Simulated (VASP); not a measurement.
Given:

```xyz
7
Lattice="-2.8295 2.8295 5.1993 2.8295 -2.8295 5.1993 2.8295 2.8295 -5.1993" Properties=species:S:1:pos:R:3 pbc="T T T"
Al     2.8295     0.0000     2.5997
Al     0.0000     0.0000     5.1993
Hg     0.0000     0.0000     0.0000
S      1.3175    -1.2409     3.7918
S      1.5886     1.5119     1.4076
S      1.5119     4.0703    -1.4076
S      1.2409     1.3175     6.6069
```

Level of theory: PBEsol GGA, VASP's PBE PAW potentials (set 64) (plane waves; VASP 6.6.1). Run with 300 eV cut-off, 6×6×6 Γ-centred mesh, Fermi-Dirac smearing of 0.010 eV, potentials Al Hg S.

**Question.** Give the stress tensor in GPa (positive for a compressed cell).

**Answer.** 
```
-3.56   0.00   0.00
 0.00  -3.56   0.00
 0.00   0.00  -3.44
```
The pressure is its mean diagonal, -3.52 GPa.

The structure comes from a computed database's Al2HgS4 entry; how it stands against other phases isn't given here. The cell was not relaxed at this level.
